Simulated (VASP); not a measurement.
All values below come from LDA (Ceperley-Alder, Perdew-Zunger), VASP's LDA PAW potentials (set 64) (plane waves; VASP 6.6.1).

VASP input:

INCAR:
```
! general
SYSTEM   =  Re
PREC     =  Accurate
ENCUT    =  400
LREAL    =  .False.
LASPH    =  .True.
ICHARG   =  11

! electronic loop
EDIFF    =  1E-7
NELM     =  100
ALGO     =  Normal
LMAXMIX  =  6

! smearing
ISMEAR   =  0
SIGMA    =  0.05

! output
LWAVE    =  .False.
LCHARG   =  .False.
LORBIT   =  11
```

File KPOINTS:
```
k-points along high-symmetry lines
10
Line-mode
Reciprocal
  0.000000   0.000000   0.000000 ! GAMMA
  0.000000   0.500000   0.000000 ! M

  0.000000   0.500000   0.000000 ! M
 -0.333333   0.666667   0.000000 ! K

 -0.333333   0.666667   0.000000 ! K
  0.000000   0.000000   0.000000 ! GAMMA

  0.000000   0.000000   0.000000 ! GAMMA
  0.000000   0.000000   0.500000 ! A

  0.000000   0.000000   0.500000 ! A
  0.000000   0.500000   0.500000 ! L

  0.000000   0.500000   0.500000 ! L
 -0.333333   0.666667   0.500000 ! H

 -0.333333   0.666667   0.500000 ! H
  0.000000   0.000000   0.500000 ! A

  0.000000   0.500000   0.500000 ! L
  0.000000   0.500000   0.000000 ! M

 -0.333333   0.666667   0.500000 ! H
 -0.333333   0.666667   0.000000 ! K
```

**POSCAR**
```
Re
1
    1.3698330455    -2.3726203208     0.0000000000
    1.3698330455     2.3726203208    -0.0000000000
    0.0000000000     0.0000000000     4.4275293522
Re
2
Direct
  0.3333330000   0.6666670000   0.2500000000
  0.6666670000   0.3333330000   0.7500000000
```

POTCAR, in this order: Re (LDA.64 set). Program: vasp_std. Read from the step before: CHGCAR.

Output

**OUTCAR**
```
 ion  position               nearest neighbor table
   1  0.333  0.667  0.250-   2 2.72   2 2.72   2 2.72   2 2.72   2 2.72   2 2.72
   2  0.667  0.333  0.750-   1 2.72   1 2.72   1 2.72   1 2.72   1 2.72   1 2.72
  LATTYP: Found a hexagonal cell.
 ALAT       =     2.7396659941
 C/A-ratio  =     1.6160836254
 Subroutine PRICEL returns:
 Original cell was already a primitive cell.
 Subroutine GETGRP returns: Found 24 space group operations
The static configuration has the point symmetry D_3d.
 The point group associated with its full space group is D_6h.
The dynamic configuration has the point symmetry D_3d.
 Subroutine INISYM returns: Found 24 space group operations
   k-points           NKPTS =     90   k-points in BZ     NKDIM =     90   number of bands    NBANDS=     11
   number of dos      NEDOS =    301   number of ions     NIONS =      2
   total plane-waves  NPLWV =   9720
   dimension x,y,z NGX =    18 NGY =   18 NGZ =   30
   dimension x,y,z NGXF=    36 NGYF=   36 NGZF=   60
   ions per type =               2
   PREC   = accura    normal or accurate (medium, high low for compatibility)
   ISTART =      0    job   : 0-new  1-cont  2-samecut
   ICHARG =     11    charge: 1-file 2-atom 10-const
   ISPIN  =      1    spin polarized calculation?
   LNONCOLLINEAR =      F non collinear calculations
   LSORBIT =      F    spin-orbit coupling
   INIWAV =      1    electr: 0-lowe 1-rand  2-diag
   ENCUT  =  400.0 eV  29.40 Ry    5.42 a.u.   4.47  4.47  7.22*2*pi/ulx,y,z
   NELM   =    100;   NELMIN=  2; NELMDL= -5     # of ELM steps
   EDIFF  = 0.1E-06   stopping-criterion for ELM
   LREAL  =      F    real-space projection
   NLSPLINE    = F    spline interpolate recip. space projectors
   LMAXMIX     =    6 max onsite mixed and CHGCAR
   VOSKOWN=      0    Vosko Wilk Nusair interpolation
   EDIFFG = 0.1E-05   stopping-criterion for IOM
   NSW    =      0    number of steps for IOM
   NBLOCK =      1;   KBLOCK =      1    inner block; outer block
   IBRION =     -1    ionic relax: 0-MD 1-quasi-New 2-CG
   NFREE  =      0    steps in history (QN), initial steepest desc. (CG)
   ISIF   =      2    stress and relaxation
   ISYM   =      2    0-nonsym 1-usesym 2-fastsym
...
```

### OSZICAR
```
       N       E                     dE             d eps       ncg     rms          rms(c)
DAV:   1     0.531460574960E+02    0.53146E+02   -0.56792E+03  2641   0.109E+03
DAV:   2    -0.209664588031E+02   -0.74113E+02   -0.63911E+02  3054   0.361E+02
DAV:   3    -0.271523582369E+02   -0.61859E+01   -0.50977E+01  3360   0.116E+02
DAV:   4    -0.274443354439E+02   -0.29198E+00   -0.26183E+00  3408   0.194E+01
DAV:   5    -0.274543121113E+02   -0.99767E-02   -0.94594E-02  3385   0.217E+00
DAV:   6    -0.274545522351E+02   -0.24012E-03   -0.23928E-03  3257   0.288E-01
DAV:   7    -0.274545684796E+02   -0.16244E-04   -0.16211E-04  3403   0.463E-02
DAV:   8    -0.274545689105E+02   -0.43084E-06   -0.43046E-06  3175   0.729E-03
DAV:   9    -0.274545689369E+02   -0.26395E-07   -0.26087E-07  2537   0.152E-03
   1 F= -.27454569E+02 E0= -.27452329E+02  d E =-.448049E-02
```

**OUTCAR**
```
 val. band max:        8.1408090569   @ k =  -0.1111   0.2222   0.0000

 cond. band min:       8.1717966392   @ k =  -0.1481   0.2963   0.0000



 k-point     1 :       0.0000    0.0000    0.0000
  band No.  band energies     occupation
      1      -1.8143      2.00000
      2       1.3561      2.00000
      3       6.4586      2.00000
      4       6.4662      2.00000
      5       6.4662      2.00000
      6       7.3301      2.00000
      7       7.3301      2.00000
      8       8.2974      0.00025
      9       8.2975      0.00025
     10       8.9174      0.00000
     11      11.5783      0.00000

 k-point     2 :       0.0000    0.0556    0.0000
  band No.  band energies     occupation
      1      -1.6836      2.00000
      2       1.4796      2.00000
      3       6.0872      2.00000
      4       6.5862      2.00000
      5       6.7943      2.00000
      6       7.2357      2.00000
      7       7.4438      2.00000
      8       8.0632      1.99698
      9       8.1942      0.45849
     10       8.5263      0.00000
     11      11.6509      0.00000

 k-point     3 :       0.0000    0.1111    0.0000
  band No.  band energies     occupation
      1      -1.3032      2.00000
      2       1.8260      2.00000
      3       5.6504      2.00000
      4       6.9242      2.00000
      5       6.9421      2.00000
      6       7.1562      2.00000
      7       7.2164      2.00000
      8       7.7799      2.00000
      9       7.9236      2.00000
     10       8.2098      0.23714
     11      11.8276      0.00000

 k-point     4 :       0.0000    0.1667    0.0000
  band No.  band energies     occupation
      1      -0.7099      2.00000
      2       2.3047      2.00000
      3       5.2293      2.00000
      4       6.1077      2.00000
      5       6.6023      2.00000
      6       7.5208      2.00000
      7       7.5632      2.00000
      8       7.6841      2.00000
      9       7.9295      2.00000
     10       8.3231      0.00001
...
```

The density is held fixed in this step, so its total energy and stress have no physical meaning. Unless said otherwise, spin-orbit coupling is left out, though it shifts the bands of the heavy elements here.

Re is a metal: the "val. band max" and "cond. band min" in the log are only the sampled levels next to the Fermi level, not the edges of a gap. The Fermi level and occupations here come from the k-points of the path alone, so the Fermi level should be taken from a self-consistent run on a regular mesh.

The crystal is Re in the hcp structure. It was relaxed first.
